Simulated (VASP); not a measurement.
# YRe2 (P-3m1) in VASP: a series of runs

The runs below take YRe2 through single point, with PBEsol.

All numbers are computed with VASP 6.6.1; they aren't measurements. Logs are shortened: lines on timing, memory, paths and dates and some standing lists are left out, and cuts for length are marked.

### 1 The cell of the first run

Symmetry: P-3m1, No. 164, trigonal system. Conventional cell: a = 3.838 Å, b = 3.838 Å, c = 5.055 Å, α = 90.00°, β = 90.00°, γ = 120.00°. Y (site symmetry -3m) has 12 Re at 3.11 to 3.63 Å and 6 Y at 3.84 Å within 4.1 Å. Within 3.2 Å of Re (site symmetry 3m) lie 3 Re at 2.32 Å and 3 Y at 3.11 Å.

### 2 Single point, PBEsol

The input, INCAR:

```
PREC = Accurate ; ENCUT = 520
EDIFF = 1E-7 ; ISMEAR = -1
SIGMA = 0.025 ; LREAL = F
LASPH = T ; NELM = 80
ALGO = Normal ; ISIF = 2
LWAVE = F ; LCHARG = F
GGA = PS ; NBANDS = 20
```

The input, KPOINTS:

```
regular mesh
0
Gamma
  7 7 5
```

The input, POSCAR:

```
YRe2
1.0
    3.8384062400      0.0000000000      0.0000000000
   -1.9192031200      3.3241573100      0.0000000000
    0.0000000000      0.0000000000      5.0552792900
Y Re
1 2
Direct
    0.0000000000      0.0000000000      0.0000000000
    0.3333333300      0.6666666700      0.4320000100
    0.6666666700      0.3333333300      0.5679999900
```

Potentials or basis: VASP PAW PBE potentials, release 64 (Y_sv, Re).

The run is started by

```console
$ cat potpaw_PBE.64/Y_sv/POTCAR potpaw_PBE.64/Re/POTCAR > POTCAR
$ mpirun -np 1 vasp_std > vasp.out
```

OUTCAR:

```text
PREC = Accurate
   ENCUT = 520
   EDIFF = 1E-7
   ISMEAR = -1
   LREAL = F
   LASPH = T
   NELM = 80
   ISIF = 2
   GGA = PS

 ion  position               nearest neighbor table
   1  0.000  0.000  0.000-   2 3.11   3 3.11   2 3.11   3 3.11   3 3.11   2 3.11   3 3.63   2 3.63
                             2 3.63   3 3.63   3 3.63   2 3.63
   2  0.333  0.667  0.432-   3 2.32   3 2.32   3 2.32   1 3.11   1 3.11   1 3.11   1 3.63   1 3.63
                             1 3.63
   3  0.667  0.333  0.568-   2 2.32   2 2.32   2 2.32   1 3.11   1 3.11   1 3.11   1 3.63   1 3.63
                             1 3.63

  LATTYP: Found a hexagonal cell.
 ALAT       =     3.8384062400
 C/A-ratio  =     1.3170256023

  Lattice vectors:

 A1 = (   3.8384062400,   0.0000000000,   0.0000000000)
 A2 = (  -1.9192031200,   3.3241573100,   0.0000000000)
 A3 = (   0.0000000000,   0.0000000000,   5.0552792900)

Analysis of symmetry for initial positions (statically):
=====================================================================
 Subroutine PRICEL returns:
 Original cell was already a primitive cell.

 Routine SETGRP: Setting up the symmetry group for a
 hexagonal supercell.

 Subroutine GETGRP returns: Found 12 space group operations
 (whereof 12 operations were pure point group operations)
 out of a pool of 24 trial point group operations.

The static configuration has the point symmetry D_3d.

Analysis of symmetry for dynamics (positions and initial velocities):
=====================================================================
 Subroutine PRICEL returns:
 Original cell was already a primitive cell.

 Routine SETGRP: Setting up the symmetry group for a
 hexagonal supercell.

 Subroutine GETGRP returns: Found 12 space group operations
 (whereof 12 operations were pure point group operations)
 out of a pool of 24 trial point group operations.

The dynamic configuration has the point symmetry D_3d.

 Subroutine INISYM returns: Found 12 space group operations
 (whereof 12 operations are pure point group operations),
 and found     1 'primitive' translations

----------------------------------------------------------------------------------------

                                     Primitive cell

  volume of cell :      64.5027

  direct lattice vectors                    reciprocal lattice vectors
     3.838406240  0.000000000  0.000000000     0.260524795  0.150414061  0.000000000
    -1.919203120  3.324157310  0.000000000     0.000000000  0.300828122  0.000000000
     0.000000000  0.000000000  5.055279290     0.000000000  0.000000000  0.197813007

  length of vectors
     3.838406240  3.838406237  5.055279290     0.300828121  0.300828122  0.197813007

  position of ions in fractional coordinates (direct lattice)
     0.000000000  0.000000000  0.000000000
     0.333333330  0.666666670  0.432000010
     0.666666670  0.333333330  0.567999990

  ion indices of the primitive-cell ions
   primitive index   ion index
                 1           1
                 2           2
                 3           3

----------------------------------------------------------------------------------------

 KPOINTS: regular mesh

Automatic generation of k-mesh.
 Grid dimensions read from file:
 generate k-points for:    7    7    5

 Generating k-lattice:

  Cartesian coordinates                     Fractional coordinates (reciprocal lattice)
     0.037217828  0.021487723  0.000000000     0.142857143  0.000000000  0.000000000
     0.000000000  0.042975446  0.000000000     0.000000000  0.142857143  0.000000000
     0.000000000  0.000000000  0.039562601     0.000000000  0.000000000  0.200000000

  Length of vectors
     0.042975446  0.042975446  0.039562601

  Shift w.r.t. Gamma in fractional coordinates (k-lattice)
     0.000000000  0.000000000  0.000000000

 Subroutine IBZKPT returns following result:
 ===========================================

 Found     32 irreducible k-points:

 Following reciprocal coordinates:
            Coordinates               Weight
  0.000000  0.000000  0.000000      1.000000
  0.142857  0.000000  0.000000      6.000000
  0.285714  0.000000  0.000000      6.000000
  0.428571  0.000000  0.000000      6.000000
  0.142857  0.142857  0.000000      6.000000
  0.285714  0.142857  0.000000     12.000000
[... 16 lines left out ...]
  0.000000  0.142857  0.400000      6.000000
  0.285714  0.000000  0.400000      6.000000
 [... further k-points ...]
   k-points           NKPTS =     32   k-points in BZ     NKDIM =     32   number of bands    NBANDS=     20
   number of dos      NEDOS =    301   number of ions     NIONS =      3
   total plane-waves  NPLWV =  36000
   dimension x,y,z NGX =    30 NGY =   30 NGZ =   40
   dimension x,y,z NGXF=    60 NGYF=   60 NGZF=   80
   ions per type =               1   2
   NGX,Y,Z   is equivalent  to a cutoff of  12.99, 12.99, 13.15 a.u.
   NGXF,Y,Z  is equivalent  to a cutoff of  25.99, 25.99, 26.31 a.u.
 SYSTEM =  unknown system
   PREC   = accura    normal or accurate (medium, high low for compatibility)
   ISTART =      0    job   : 0-new  1-cont  2-samecut
   ICHARG =      2    charge: 1-file 2-atom 10-const
   ISPIN  =      1    spin polarized calculation?
   LNONCOLLINEAR =      F non collinear calculations
   LSORBIT =      F    spin-orbit coupling
   LASPH  =      T    aspherical Exc in radial PAW
   ENCUT  =  520.0 eV  38.22 Ry    6.18 a.u.   7.14  7.14  9.40*2*pi/ulx,y,z
   NELM   =     80;   NELMIN=  2; NELMDL= -5     # of ELM steps
   EDIFF  = 0.1E-06   stopping-criterion for ELM
   LREAL  =      F    real-space projection
   EDIFFG = 0.1E-05   stopping-criterion for IOM
   NSW    =      0    number of steps for IOM
   IBRION =     -1    ionic relax: 0-MD 1-quasi-New 2-CG
   NFREE  =      0    steps in history (QN), initial steepest desc. (CG)
   ISIF   =      2    stress and relaxation
   ISYM   =      2    0-nonsym 1-usesym 2-fastsym
   POTIM  = 0.5000    time-step for ionic-motion
   TEBEG  =    0.0;   TEEND  =   0.0 temperature during run
   PSTRESS=    0.0 pullay stress
   NELECT =      25.0000    total number of electrons
   NUPDOWN=      -1.0000    fix difference up-down
   EMIN   =  10.00;   EMAX   =-10.00  energy-range for DOS
   EFERMI =   0.00;   METHOD = LEGACY
   ISMEAR =    -1;   SIGMA  =   0.03  broadening in eV -4-tet -1-fermi 0-gaus
   EFERMI_NEDOS =   21; number of points for ismear=-14 and -15
   IALGO  =     38    algorithm
   IMIX   =      4    mixing-type and parameters
     AMIX     =   0.40;   BMIX     =  1.00
     AMIX_MAG =   1.60;   BMIX_MAG =  1.00
  volume/ion in A,a.u.               =      21.50       145.10
  Fermi-wavevector in a.u.,A,eV,Ry     =   1.193610  2.255595 19.384271  1.424704
  Thomas-Fermi vector in A             =   2.329620
   LORBIT       =      0    0 simple, 1 ext, 2 COOP (PROOUT), +10 PAW based schemes
   GGA     = PS    functional components
   LHFCALC =     F    Hartree Fock is set to
   AEXX    =    0.0000 exact exchange contribution
   IVDW    =     0    specifies the selected vdW correction
   LEPSILON=     F    determine dielectric tensor
   LRPA    =     F    only Hartree local field effects (RPA)
 non-spin polarized calculation
  energy-cutoff  :      520.00
  volume of cell :       64.50
 maximum number of plane-waves:      1765
 NGX is ok and might be reduce to    30
   NGX = 15   NGY = 15   NGZ = 19

 number of electron      25.0000002 magnetization

 Free energy of the ion-electron system (eV)
  ---------------------------------------------------
  ext. energy  EPLUGINS =         0.00000000
  ---------------------------------------------------
  free energy    TOTEN  =       -31.69568656 eV

  energy without entropy =      -31.68733093  energy(sigma->0) =      -31.69150875

 E-fermi :   4.5424     XC(G=0): -11.3960

 val. band max:        4.5353261648   @ k =   0.1429   0.0000   0.2000
 cond. band min:       4.5435990312   @ k =   0.4286   0.1429   0.2000
 fundamental gap:      0.0082728664
 Fermi energy:         4.5423600371

 k-point     1 :       0.0000    0.0000    0.0000
  band No.  band energies     occupation
      1     -37.5400      2.00000
      2     -17.6101      2.00000
      3     -17.4381      2.00000
      4     -17.4381      2.00000
      5      -2.6984      2.00000
      6       0.9919      2.00000
[... 12 lines left out ...]
     19       8.2227      0.00000
     20       9.7291      0.00000

 k-point     2 :       0.1429    0.0000    0.0000
  band No.  band energies     occupation
      1     -37.5365      2.00000
      2     -17.6056      2.00000
      3     -17.4845      2.00000
      4     -17.4487      2.00000
      5      -2.2863      2.00000
      6       0.4547      2.00000
[... 12 lines left out ...]
     19       8.5625      0.00000
     20       9.5862      0.00000

 k-point     3 :       0.2857    0.0000    0.0000
  band No.  band energies     occupation
      1     -37.5287      2.00000
      2     -17.5952      2.00000
      3     -17.5863      2.00000
      4     -17.4724      2.00000
      5      -1.1898      2.00000
      6       0.1167      2.00000
[... 12 lines left out ...]
     19       8.7318      0.00000
     20       9.5414      0.00000

 k-point     4 :       0.4286    0.0000    0.0000
  band No.  band energies     occupation
      1     -37.5224      2.00000
      2     -17.6658      2.00000
      3     -17.5864      2.00000
      4     -17.4913      2.00000
      5      -0.2089      2.00000
      6       0.4526      2.00000
[... 12 lines left out ...]
     19       9.0148      0.00000
     20       9.8613      0.00000

 k-point     5 :       0.1429    0.1429    0.0000
  band No.  band energies     occupation
      1     -37.5309      2.00000
      2     -17.5981      2.00000
      3     -17.5519      2.00000
      4     -17.4724      2.00000
      5      -1.5332      2.00000
      6       0.1126      2.00000
[... 12 lines left out ...]
     19       8.8249      0.00000
     20       9.4726      0.00000
[... 353 lines left out ...]
      6       0.8302      2.00000
[... 12 lines left out ...]
     19       8.1092      0.00000
     20       9.9433      0.00000

 k-point    22 :       0.1429    0.0000    0.4000
  band No.  band energies     occupation
      1     -37.5360      2.00000
      2     -17.6257      2.00000
      3     -17.4835      2.00000
      4     -17.4500      2.00000
      5      -1.5563      2.00000
      6       0.4035      2.00000
[... 12 lines left out ...]
     19       8.1888      0.00000
     20      10.0142      0.00000

 k-point    23 :       0.0000    0.1429    0.4000
  band No.  band energies     occupation
      1     -37.5360      2.00000
      2     -17.6255      2.00000
      3     -17.4837      2.00000
      4     -17.4498      2.00000
      5      -1.5807      2.00000
      6       0.5305      2.00000
[... 12 lines left out ...]
     19       8.1929      0.00000
     20      10.0906      0.00000

 k-point    24 :       0.2857    0.0000    0.4000
  band No.  band energies     occupation
      1     -37.5284      2.00000
      2     -17.6065      2.00000
      3     -17.5818      2.00000
      4     -17.4742      2.00000
      5      -0.6196      2.00000
      6       0.0358      2.00000
[... 12 lines left out ...]
     19       8.5352      0.00000
     20       9.5155      0.00000

 [... further k-points ...]
[... 5 lines left out ...]
  --------------------------------------------------------------------------------------
  -------------------------------------------------------------------------------------
  Total        5.6383247      5.6383247     -2.7409835      0.0000000     -0.0000000      0.0000000
  in kB      140.0499646    140.0499643    -68.0831040      0.0000000     -0.0000000      0.0000000
  external PRESSURE =      70.6722750 kB  Pullay stress =       0.0000000 kB

 VOLUME and BASIS-vectors are now :
 -----------------------------------------------------------------------------
  energy-cutoff  :      520.00
  volume of cell :       64.50
      direct lattice vectors                 reciprocal lattice vectors
     3.838406240  0.000000000  0.000000000     0.260524795  0.150414061  0.000000000
    -1.919203120  3.324157310  0.000000000     0.000000000  0.300828122  0.000000000
     0.000000000  0.000000000  5.055279290     0.000000000  0.000000000  0.197813007

 POSITION                                       TOTAL-FORCE (eV/Angst)
 -----------------------------------------------------------------------------------
      0.00000      0.00000      0.00000        -0.000000      0.000000      0.000000
     -0.00000      2.21610      2.18388        -0.000000      0.000000     -0.288356
      1.91920      1.10805      2.87140         0.000000     -0.000000      0.288356
 -----------------------------------------------------------------------------------
    total drift:                               -0.000000     -0.000000      0.000000

  FREE ENERGIE OF THE ION-ELECTRON SYSTEM (eV)
  ---------------------------------------------------
  free  energy   TOTEN  =       -31.6956865639 eV

  energy  without entropy=      -31.6873309262  energy(sigma->0) =      -31.69150875
```

Wall time 59 s (1 thread of Intel Xeon Platinum 8259CL at 2.50GHz (Skylake/Cascade Lake), shared host); peak memory 0.21 GiB.

Results:

- Free energy: -31.6957 eV
- Pressure: 7.1 GPa
- Largest force: 0.288 eV/Å
- Band gap on the k mesh: zero (an odd number of electrons rules out a gap without spin polarisation)

Forces in eV/Å, atoms in the order of the input:
```
Y    0.000  0.000  0.000
Re   0.000  0.000 -0.288
Re   0.000  0.000  0.288
```

Stress tensor (GPa, compression positive):
```
14.00  0.00  0.00
 0.00 14.00  0.00
 0.00  0.00 -6.81
```

Caveat: the stress differs along the axes, from -7 to 14 GPa; the PAW data sets were made with another functional, which shifts forces and pressure a little; spin-orbit coupling is left out, which moves the levels of the heavy elements.

### 3 Single point, PBEsol

The input, INCAR:

```
SYSTEM = YRe2
ALGO = Normal
EDIFF = 1E-7
ENCUT = 520
GGA = PS
ISIF = 2
ISMEAR = -1
LASPH = .TRUE.
LCHARG = .TRUE.
LELF = .TRUE.
LREAL = .FALSE.
LVHAR = .TRUE.
LWAVE = .FALSE.
NBANDS = 20
NELM = 100
PREC = Accurate
SIGMA = 0.01
```

The input, KPOINTS:

```
k-points
0
G
  7 7 5
  0 0 0
```

POSCAR is that of step 2.

Potentials or basis: VASP PAW PBE potentials, release 64 (Y_sv, Re).

The run is started by

```console
$ cat potpaw_PBE.64/Y_sv/POTCAR potpaw_PBE.64/Re/POTCAR > POTCAR
$ mpirun -np 1 vasp_std > vasp.out
```

It took 58 s on 1 thread of Intel Xeon Platinum 8259CL at 2.50GHz (Skylake/Cascade Lake), shared host; peak memory 0.21 GiB.

It converged, with:

* Free energy: -31.6919 eV
* Pressure: 7.0 GPa
* Largest force: 0.266 eV/Å
* Band gap on the k mesh: zero (an odd number of electrons rules out a gap without spin polarisation)

Forces on the atoms (eV/Å):
```
Y    0.000  0.000  0.000
Re   0.000  0.000 -0.266
Re   0.000  0.000  0.266
```

Stress tensor (GPa, compression positive):
```
14.01  0.00  0.00
 0.00 14.01  0.00
 0.00  0.00 -6.88
```

Levels at points of the mesh, in eV from the Fermi level:
| k point | band 9 | band 10 | band 11 | band 12 | band 13 | band 14 | band 15 | band 16 |
| --- | --- | --- | --- | --- | --- | --- | --- | --- |
| (0.00, 0.00, 0.00) | -2.77 | -2.77 | -1.41 | 1.07 | 1.07 | 1.20 | 1.20 | 1.76 |

Caveat: the stress differs along the axes, from -7 to 14 GPa; the PAW data sets were made with another functional, which shifts forces and pressure a little; spin-orbit coupling is left out, which moves the levels of the heavy elements.

### 4 Single point, PBEsol

The input, INCAR:

```
PREC = Accurate
ENCUT = 520
EDIFF = 1E-6
ISMEAR = -1
SIGMA = 0.005
LREAL = False
LASPH = True
NELM = 80
ALGO = Normal
ISIF = 2
LWAVE = False
LCHARG = False
GGA = PS
NBANDS = 20
```

The input, KPOINTS:

```
Automatic mesh
0
Gamma
  7 7 5
```

POSCAR is that of step 3.

The run is started by

```console
$ cat potpaw_PBE.64/Y_sv/POTCAR potpaw_PBE.64/Re/POTCAR > POTCAR
$ mpirun -np 1 vasp_std > vasp.out
```

Wall time 53 s (1 thread of Intel Xeon Platinum 8259CL at 2.50GHz (Skylake/Cascade Lake), shared host); peak memory 0.21 GiB.

Results (log left out):

```
Free energy            : -31.6912 eV
Pressure               : 7.0 GPa
Largest force          : 0.268 eV/Å
Band gap on the k mesh : zero (an odd number of electrons rules out a gap without spin polarisation)
```

Forces on the atoms (eV/Å):
```
Y    0.000  0.000  0.000
Re   0.000  0.000 -0.268
Re   0.000  0.000  0.268
```

Stress tensor (GPa, compression positive):
```
14.00  0.00  0.00
 0.00 14.00  0.00
 0.00  0.00 -6.92
```

Levels at points of the mesh, in eV from the Fermi level:
| k point | band 8 | band 9 | band 10 | band 11 | band 12 | band 13 | band 14 | band 15 | band 16 | band 17 |
| --- | --- | --- | --- | --- | --- | --- | --- | --- | --- | --- |
| (0.00, 0.00, 0.00) | -3.24 | -2.77 | -2.77 | -1.41 | 1.07 | 1.07 | 1.20 | 1.20 | 1.76 | 2.64 |

Caveat: the stress differs along the axes, from -7 to 14 GPa; the PAW data sets were made with another functional, which shifts forces and pressure a little; spin-orbit coupling is left out, which moves the levels of the heavy elements.

### 5 The runs side by side

```csv
smearing,gap on the mesh (eV),pressure (GPa),largest force (eV/Å)
fermi-dirac 0.025 eV,none,7.1,0.29
fermi-dirac 0.01 eV,none,7.0,0.27
fermi-dirac 0.005 eV,none,7.0,0.27
```

Alike in all rows: task single point; level PBEsol; potentials or basis VASP PAW PBE potentials, release 64 (Y_sv, Re); no spin polarisation; cell as given; k mesh 7 × 7 × 5; cutoff (eV) 520.

Caveats: the stress differs along the axes, from -7 to 14 GPa; the PAW data sets were made with another functional, which shifts forces and pressure a little; spin-orbit coupling is left out, which moves the levels of the heavy elements.

Total energies depend on the potentials used, so only differences within one code and one set of settings carry meaning.
